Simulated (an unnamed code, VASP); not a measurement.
**Zn: VASP beside the unnamed code**

Aim: how closely do two programs agree when they are given the same cell, functional and k mesh? The cell is taken from a series of runs on this material, whose earlier steps may have relaxed, scaled, displaced or heated it; both programs get it as it stands.

Program: the unnamed code. Level of theory: plane waves, with VASP 6.6.1 beside it; LDA. Results are calculated unless marked as measured.

## Step 1: Set-up

The cell holds 4 atoms: 4 Zn. Cell: a = 2.660 Å, b = 2.660 Å, c = 20.425 Å, α = 90.0°, β = 90.0°, γ = 120.0°. It derives from Zn. Vacuum lies along c.

## Step 2: VASP: single point, LDA

A single point takes one fixed geometry, so differences don't come from the geometry; what else differs is listed under the comparison.

Lines of VASP's logs that name or quote its potential files are left out.

The input, INCAR:

```
SYSTEM = Zn
PREC = Accurate
ENCUT = 400
EDIFF = 1E-06
NELM = 120
ISMEAR = 0
SIGMA = 0.1
LREAL = .FALSE.
ALGO = Normal
GGA = PW92
NBANDS = 30
LORBIT = 11
LWAVE = .FALSE.
LCHARG = .FALSE.
ISIF = 2
LDIPOL = .TRUE.
IDIPOL = 3
DIPOL = 0.5 0.5 0.5
LVHAR = .TRUE.
LASPH = .TRUE.
GGA_COMPAT = .FALSE.
NELMDL = -8
```

The input, POSCAR:

```
Zn
1.0
    2.6600000000      0.0000000000      0.0000000000
   -1.3300000000      2.3036300000      0.0000000000
    0.0000000000      0.0000000000     20.4250000000
Zn
4
Direct
    0.3333330000      0.6666670000      0.3182370000
    0.6666663333      0.3333336667      0.4394120000
    0.3333330000      0.6666670000      0.5605880000
    0.6666663333      0.3333336667      0.6817630000
```

The input, KPOINTS:

```
Automatic mesh
0
Gamma
9 9 1
0 0 0
```

The projector-augmented-wave data sets are Zn (LDA family, release 64).

The run is started by

```bash
> mpirun -np 1 vasp_std
```

Numbers of over 12 decimals in the logs are rounded to 6 here.

What it wrote:

```text
[banner, memory and clock lines left out]
running    1 mpi-ranks, on    1 nodes
 distrk:  each k-point on    1 cores,    1 groups
 distr:  one band on    1 cores,    1 groups

 POSCAR found type information on POSCAR Zn
 POSCAR found :  1 types and       4 ions
|                                                                             |
|               ----> ADVICE to this user running VASP <----                  |
|                                                                             |
|     You enforced a specific xc type in the INCAR file but a different       |
|     [... a line on the potential file left out ...]
|     I HOPE YOU KNOW WHAT YOU ARE DOING!                                     |
|                                                                             |

 LDA part: xc-table for (Slater(with rela. corr.)+PW92), standard interpolation
 POSCAR, INCAR and KPOINTS ok, starting setup
 FFT: planning ... GRIDC
 FFT: planning ... GRID_SOFT
 FFT: planning ... GRID
 WAVECAR not read
 entering main loop
       N       E                     dE             d eps       ncg     rms          rms(c)
DAV:   1     0.271053476477E+03    0.27105E+03   -0.20887E+04   728   0.171E+03
DAV:   2     0.135750707386E+02   -0.25748E+03   -0.25098E+03   744   0.365E+02
DAV:   3    -0.711250170099E+01   -0.20688E+02   -0.20602E+02   816   0.123E+02
DAV:   4    -0.738579580500E+01   -0.27329E+00   -0.27322E+00   780   0.151E+01
DAV:   5    -0.738766532973E+01   -0.18695E-02   -0.18694E-02   858   0.975E-01
DAV:   6    -0.738769538379E+01   -0.30054E-04   -0.30054E-04   812   0.114E-01
DAV:   7    -0.738769582419E+01   -0.44040E-06   -0.44040E-06   774   0.138E-02
DAV:   8    -0.738769583601E+01   -0.11816E-07   -0.11708E-07   504   0.247E-03    0.520E+00
DAV:   9    -0.695120164268E+01    0.43649E+00   -0.20963E+00   816   0.256E+01    0.388E+00
DAV:  10    -0.692641554046E+01    0.24786E-01   -0.15141E-01   788   0.774E+00    0.221E+00
DAV:  11    -0.690987576939E+01    0.16540E-01   -0.46771E-02   814   0.811E+00    0.439E-01
DAV:  12    -0.690806267255E+01    0.18131E-02   -0.12482E-02   810   0.373E+00    0.114E-01
DAV:  13    -0.690826933433E+01   -0.20666E-03   -0.59315E-03   776   0.136E+00    0.842E-02
DAV:  14    -0.690834150406E+01   -0.72170E-04   -0.22838E-03   780   0.101E+00    0.345E-02
DAV:  15    -0.690837380317E+01   -0.32299E-04   -0.47853E-04   780   0.397E-01    0.395E-02
DAV:  16    -0.690835791726E+01    0.15886E-04   -0.18697E-04   768   0.337E-01    0.817E-03
DAV:  17    -0.690839218039E+01   -0.34263E-04   -0.69236E-05   750   0.177E-01    0.134E-02
DAV:  18    -0.690839952579E+01   -0.73454E-05   -0.16205E-05   792   0.749E-02    0.530E-03
DAV:  19    -0.690841184394E+01   -0.12318E-04   -0.40662E-06   732   0.536E-02    0.180E-03
DAV:  20    -0.690842652095E+01   -0.14677E-04   -0.13139E-06   490   0.924E-03    0.144E-03
DAV:  21    -0.690843490127E+01   -0.83803E-05   -0.57078E-07   462   0.163E-02    0.911E-04
DAV:  22    -0.690843820521E+01   -0.33039E-05   -0.15786E-07   450   0.258E-03    0.343E-04
DAV:  23    -0.690843904317E+01   -0.83796E-06   -0.77885E-08   450   0.841E-03
   1 F= -.69084390E+01 E0= -.69073293E+01  d E =-.221956E-02
```

OUTCAR, selected parts (step 2):

```text
ion  position               nearest neighbor table
   1  0.333  0.667  0.318-   2 2.91   2 2.91   2 2.91
   2  0.667  0.333  0.439-   1 2.91   1 2.91   1 2.91   3 2.91   3 2.91   3 2.91
   3  0.333  0.667  0.561-   4 2.91   4 2.91   4 2.91   2 2.91   2 2.91   2 2.91
   4  0.667  0.333  0.682-   3 2.91   3 2.91   3 2.91

  LATTYP: Found a hexagonal cell.
 ALAT       =     2.6600000000
 C/A-ratio  =     7.6785714286

 Subroutine GETGRP returns: Found 12 space group operations
 (whereof 12 operations were pure point group operations)

The static configuration has the point symmetry D_3d.

 Found     12 irreducible k-points:

   k-points           NKPTS =     12   k-points in BZ     NKDIM =     12   number of bands    NBANDS=     30

   dimension x,y,z NGX =    18 NGY =   18 NGZ =  140
   dimension x,y,z NGXF=    36 NGYF=   36 NGZF=  280

   ENCUT  =  400.0 eV  29.40 Ry    5.42 a.u.   4.34  4.34 33.31*2*pi/ulx,y,z

   NELECT =      48.0000    total number of electrons

 k-points in reciprocal lattice and weights: Automatic mesh
   0.00000000  0.00000000  0.00000000       0.012
   0.11111111  0.00000000  0.00000000       0.074
   0.22222222  0.00000000  0.00000000       0.074
   0.33333333  0.00000000  0.00000000       0.074
   0.44444444  0.00000000  0.00000000       0.074
   0.11111111  0.11111111  0.00000000       0.074
   0.22222222  0.11111111  0.00000000       0.148
   0.33333333  0.11111111  0.00000000       0.148
   0.44444444  0.11111111  0.00000000       0.074
   0.22222222  0.22222222  0.00000000       0.074
   0.33333333  0.22222222  0.00000000       0.148
   0.33333333  0.33333333  0.00000000       0.025

 dipolmoment           0.000000      0.000000     -0.000000 electrons x Angstroem

 average (electrostatic) potential at core
       1 -41.5550       2 -41.8645       3 -41.8645       4 -41.5550

 E-fermi :  -0.6353

 k-point     1 :       0.0000    0.0000    0.0000
  band No.  band energies     occupation
    ...
     21      -7.8475      2.00000
     22      -7.8475      2.00000
     23      -7.5595      2.00000
     24      -5.5082      2.00000
     25      -3.2630      2.00000
     26      -0.2759      0.00000
     27       2.2330      0.00000
     28       3.5690      0.00000
     29       3.7611      0.00000
     30       5.9894      0.00000

 k-point     2 :       0.1111    0.0000    0.0000
  band No.  band energies     occupation
    ...
     21      -7.8601      2.00000
     22      -7.8578      2.00000
     23      -7.2195      2.00000
     24      -5.2411      2.00000
     25      -2.7919      2.00000
     26       0.0832      0.00000
     27       2.5693      0.00000
     28       3.9188      0.00000
     29       4.1092      0.00000
     30       6.3441      0.00000

 k-point     3 :       0.2222    0.0000    0.0000
  band No.  band energies     occupation
    ...
     21      -7.8836      2.00000
     22      -7.6839      2.00000
     23      -6.3607      2.00000
     24      -4.4041      2.00000
     25      -1.4966      2.00000
     26       1.1467      0.00000
     27       3.5721      0.00000
     28       4.9582      0.00000
     29       5.1449      0.00000
     30       7.2753      0.00000

  Total       -4.9568550     -4.9568655     -1.6203005      0.0000000      0.0000000      0.0000000
  in kB      -63.4541999    -63.4543335    -20.7419564      0.0000000      0.0000000      0.0000000
  external PRESSURE =     -49.2168299 kB  Pullay stress =       0.0000000 kB

  energy-cutoff  :      400.00
  volume of cell :      125.16
      direct lattice vectors                 reciprocal lattice vectors
     2.660000000  0.000000000  0.000000000     0.375939850  0.217048745  0.000000000
    -1.330000000  2.303630000  0.000000000     0.000000000  0.434097490  0.000000000
     0.000000000  0.000000000 20.425000000     0.000000000  0.000000000  0.048959608

 POSITION                                       TOTAL-FORCE (eV/Angst)
 -----------------------------------------------------------------------------------
     -0.00000      1.53575      6.49999         0.000000     -0.000000      0.167082
      1.33000      0.76788      8.97499        -0.000000      0.000000      0.063664
     -0.00000      1.53575     11.45001         0.000000     -0.000000     -0.063664
      1.33000      0.76788     13.92501        -0.000000      0.000000     -0.167082
 -----------------------------------------------------------------------------------
    total drift:                                0.000607     -0.000350      0.000000

  FREE ENERGIE OF THE ION-ELECTRON SYSTEM (eV)
  ---------------------------------------------------
  free  energy   TOTEN  =        -6.9084390432 eV

  energy  without entropy=       -6.9062194809  energy(sigma->0) =       -6.90732926

 vacuum level on the upper side and lower side of the slab         3.513         3.513

 total charge
# of ion       s       p       d       tot
------------------------------------------
    1        0.620   0.406   9.717  10.743
    2        0.611   0.448   9.719  10.778
    3        0.611   0.448   9.719  10.778
    4        0.620   0.406   9.717  10.743
--------------------------------------------------
tot          2.462   1.709  38.872  43.042

[... 3 further parts left out ...]
```

The run ends at a pressure of -4.92 GPa, with forces up to 0.17 eV/Å.

## Step 3: unnamed code: single point, LDA

The unnamed code runs on its PAW soft_1 files.

The same cell, functional (in two slightly different forms), mesh and smearing now go to the unnamed code, which takes its cutoff from its data sets.

The input, input.yaml:

```yaml
crystal:
  lattice:
    - [2.66, 0.0, 0.0]
    - [-1.33, 2.30363, 0.0]
    - [0.0, 0.0, 20.425]
  atoms:
    - { symbol: Zn, position: [0.333333, 0.666667, 0.318237] }
    - { symbol: Zn, position: [0.666667, 0.333333, 0.439412] }
    - { symbol: Zn, position: [0.333333, 0.666667, 0.560588] }
    - { symbol: Zn, position: [0.666667, 0.333333, 0.681763] }
  periodic: [true, true, false]
kpoints:
  mp_grid: { grid: [9, 9, 1] }
hamiltonian:
  xc: lda
  pseudopotentials: { kind: paw, paw: { folder: soft_1 }, xc_functional: pbe }
scf:
  occupations: { method: gaussian, width: 0.1 }
output:
  forces: true
  stress: true
  eigenvalues: true
```

The run is started by

```bash
> dft run input.yaml --threads 8 --pin off --max-ram 16384MiB --backend cpu --events-out ev --progress --plain --runs-dir out
```

What it wrote:

```text
Warning: crystal.periodic: the lattice vector that does not repeat stood 0.000° off the slab's normal, 20.425 Å along it as the deck builds it. The run solves the slab on a vector along the normal, 38.650 Å long, with every atom where it was (on the deck's vector they left 13.00 Å outside them, and the widest stretch free of ions among them is 2.48 Å). A fractional position that the run reports is one of the run's ce [...]
Warning: the atoms were moved onto the symmetric positions of the space group found under crystal.symmetry.tolerance 1.0e-5 (fractional; no operation is sought that the atoms, as they stand in a round, miss by more than twice it, and no atom is moved by as much as it), and the run uses the moved positions. Before a round's move an operation carried an atom to 2.66e-6 Å from where it should land, the largest such dist [...]
crystal.periodic: the lattice vector that does not repeat stood 0.000° off the slab's normal, 20.425 Å along it as the deck builds it. The run solves the slab on a vector along the normal, 38.650 Å long, with every atom where it was (on the deck's vector they left 13.00 Å outside them, and the widest stretch free of ions among them is 2.48 Å). A fractional position that the run reports is one of the run's cell, which [...]
Engine: dft, aarch64-unknown-linux-gnu
Pseudopotentials: kind: paw
Pseudopotential: Zn, paw, valence charge 12, recommended cutoff 420 eV (normal), soft_1/Zn.paw
Functional definition: SPW92
  exchange = slater_x
  correlation = pw_c
Crystal: 4 atoms, lattice volume = 236.834 Å³
Basis set: ecut = 420 eV, 4719 PW (Γ)
Bands: 29, of which v1, the nominal top of the filled ones, is band 24 counted from 1 (23 counted from 0)
Symmetry: 12 space group operations
Space group: P-3m1 (ITA 164), of the structure as read, at distance tolerance 6.2e-5 Å
k-points: 12 of 81
Non-local potential: Zn, projectors of the file, l = 0: 2, l = 1: 2, l = 2: 3, l = 3: 1
PAW form: soft (Blöchl's): semilocal exchange-correlation on the pseudo side does not see the compensation charge
PAW frozen core: Zn, regenerated for the run's functional, and the local potential with it (the file was generated under x = pbe(κ = 0.804, μ = 0.219515), c = pbe(β = 0.066725))
PAW one-centre angular grid: Zn, 590 points (default); XC on 64 Gauss nodes
Initial density: superposition of atomic densities (neutral atoms: chi_scale 0, normalization atom)
Initial wavefunctions: pseudopotential atomic-orbital guess
Functional: x = slater, c = lda
SCF iter   1: F=—  HF=-12984.946147 eV  |F-HF|=—  |Δ(HF+E_count)|=         —  Δρ=2.95e-2  dr2=1.60e0  ethr=3.10e-3  ⟨swp⟩=16.8  Hψ=3299  notcnv=0
preconditioner: auto → LDOS  [insulator: Δε(μ)=0.585 eV  Ē_g=9.639 eV  σ=0.100 eV  W_gap=0.75  n_scr=24 (ndim 8)  ℏωp=16.7 eV  f_vac=0.704  D(μ)=0.44/eV (n_scr^D=6)  ε∞_Penn≈4.0  β→1.0]
SCF iter   2: F=—  HF=-12986.185195 eV  |F-HF|=—  |Δ(HF+E_count)|=    1.24e0  Δρ=5.78e-2  dr2=3.96e0  ethr=3.10e-3  ⟨swp⟩=4.2  Hψ=1231  notcnv=0  defer=7  recentre
SCF iter   3: F=—  HF=-12984.495405 eV  |F-HF|=—  |Δ(HF+E_count)|=    1.69e0  Δρ=6.62e-3  dr2=8.84e-2  ethr=3.10e-3  ⟨swp⟩=2.4  Hψ=786  notcnv=0  defer=7
SCF iter   4: F=—  HF=-12984.450952 eV  |F-HF|=—  |Δ(HF+E_count)|=   4.45e-2  Δρ=2.18e-3  dr2=9.81e-3  ethr=1.84e-4  ⟨swp⟩=3.0  Hψ=1061  notcnv=0  defer=7
SCF iter   5: F=—  HF=-12984.450314 eV  |F-HF|=—  |Δ(HF+E_count)|=   6.38e-4  Δρ=1.06e-3  dr2=4.05e-3  ethr=2.04e-5  ⟨swp⟩=2.4  Hψ=664  notcnv=0  defer=7
SCF iter   6: F=—  HF=-12984.449544 eV  |F-HF|=—  |Δ(HF+E_count)|=   7.70e-4  Δρ=9.01e-5  dr2=4.39e-5  ethr=8.44e-6  ⟨swp⟩=2.8  Hψ=752  notcnv=0  defer=7
SCF iter   7: F=—  HF=-12984.449542 eV  |F-HF|=—  |Δ(HF+E_count)|=   2.39e-6  Δρ=5.95e-5  dr2=4.47e-6  ethr=9.15e-8  ⟨swp⟩=2.9  Hψ=866  notcnv=0  defer=7
SCF iter   8: F=—  HF=-12984.449540 eV  |F-HF|=—  |Δ(HF+E_count)|=   1.31e-6  Δρ=1.54e-5  dr2=3.46e-7  ethr=9.31e-9  ⟨swp⟩=3.3  Hψ=876  notcnv=0  defer=7
SCF iter   9: F=-12984.449541 eV  HF=-12984.449541 eV  |F-HF|=4.50e-8  |Δ(HF+E_count)|=   3.28e-7  Δρ=6.50e-6  dr2=5.89e-8  ethr=2.08e-10  ⟨swp⟩=15.1  Hψ=2662  notcnv=0
SCF 1 converged in 9 iterations: F = -12984.449541 eV  dr2 = 5.89e-8
  greatest PAW one-centre occupation: 0.983 electrons in one spin orbital (limit 2), on the Zn atom at site 3 (counted from 0), in its partial waves of l = 2
SCF converged after 9 iterations
Free energy (F): -12984.449541 eV
Harris-Foulkes:  -12984.449541 eV  (|F-HF|=4.50e-8)
Internal energy: -12984.447321 eV  (E = F + TS)
E sigma→0 (E₀):  -12984.448431 eV
Entropy (-TS):   -0.002219 eV (-0.555 meV/atom)
Fermi energy:    -4.156380 eV
--- Per-component energies (eV) ---
  E_band       = -541.118856
  E_kinetic    = 590.107404
  E_local      = -226288.812744  (includes V_loc(G=0)·N_el)
  E_nonlocal   = 3275.791434
  E_hartree    = 111881.878726
  E_xc         = -311.005751
  E_vxc        = -206.480942  (∫ρ·V_xc dr)
  E_paw        = -7292.224423  (= ΣΔE_a)
  E_vpaw       = -1675.466310  (= ΣTr[D̂ρ^β])
  E_aug_tail   = -0.001098  (compensation charges beyond the density's cutoff)
  E_ewald      = 105153.590556
  E_core_change = 6.228574  (= ΣΔE_core)
  E_smearing   = -0.002219  (= −TS)
  E_closure    = -0.000000  (closes the sum)
  Σ components = -12984.449541   (vs F -12984.449541, Δ=0.00e0)
--- Forces (eV/Å), atoms counted from 1 ---
  atom   1  Zn     0.00000000     0.00000000     0.17819183
  atom   2  Zn    -0.00000000    -0.00000000     0.06407138
  atom   3  Zn    -0.00000000     0.00000000    -0.06407138
  atom   4  Zn     0.00000000    -0.00000000    -0.17819183
  max |Σ_I F_I| component: 0.00e0 eV/Å
--- 2D stress c σ (N/m, compression-positive) ---
      -12.911914       0.000000       0.000000
       -0.000000     -12.911914       0.000000
        0.000000       0.000000       0.000000
  P = ½ c Tr σ = -12.9119 N/m
--- Band table (eV; the first three rows and the last of 12) ---
  k-point 0: bands = [... 20 lower, -11.3234, -11.3234, -11.0652, -9.0232, -6.7808, -3.7923, -1.2561 (-1.2562°), -0.2101, ... 1 higher]
  k-point 1: bands = [... 20 lower, -11.3361, -11.3338, -10.7244, -8.7571, -6.3076, -3.4336, -0.9211 (-0.9212°), 0.1403, ... 1 higher]
  k-point 2: bands = [... 20 lower, -11.3594, -11.1809, -9.8747, -7.9240, -5.0094, -2.3716, 0.0772 (0.0771°), 1.1856, ... 1 higher]
  k-point 11: bands = [... 20 lower, -4.1087, -4.1087, -3.8412, -3.1631, -3.1631, -2.8357, -1.5149, -1.5149, ... 1 higher]
  ° read free of the cell's end (the report's vacuum.weakly_bound_levels)
```

It took 1.6 s on 8 threads of Arm Neoverse V2, shared host; peak memory 0.67 GiB.

## Step 4: Differences

Known differences besides the potentials themselves: the unnamed code cuts the interaction across the vacuum, VASP repeats the sheet with a dipole correction (LDIPOL); the cutoff is 420 eV in the unnamed code and 400 eV in VASP; VASP's log shows a relativistic correction to its local exchange, the unnamed code's none. Total energies have different zeros and are not compared.

Forces (eV/Å; atoms numbered as in POSCAR):

| atom | unnamed code x, y, z | VASP x, y, z |
| --- | --- | --- |
| Zn1 | 0.000, 0.000, 0.178 | 0.000, 0.000, 0.167 |
| Zn2 | 0.000, 0.000, 0.064 | 0.000, 0.000, 0.064 |
| Zn3 | 0.000, 0.000, -0.064 | 0.000, 0.000, -0.064 |
| Zn4 | 0.000, 0.000, -0.178 | 0.000, 0.000, -0.167 |

The forces differ by 4.5 meV/Å r.m.s., which is 6.2 % of the r.m.s. force of 0.073 eV/Å (both taken over all components). Where the cell holds vacuum, a pressure given here is an average over it and none of the material.

## Step 5: Summary of results

```json
{
  "r.m.s. force difference (single point, LDA)": "4.5 meV/Å"
}
```

In words: The r.m.s. force difference is 4.5 meV/Å (single point, LDA), within the 12 meV/Å picked in this series as the mark of a large difference. How closely two codes agree says nothing of how well the functional describes the real material.

[Lines on the potential files, build, host, timing and source positions are cut from VASP's logs without a mark.]

[Logs are printed without paths, hosts, clocks, repeated set-up lines and the standing remarks that a program may print on its own settings, such as how far it seeks lower states.]

[Hosts, paths, dates, database ids (printed as entryN), source tags and the programs' standing remarks are cut or masked in the printed files.]

[VASP runs that did not converge can be left out without a line of their own.]
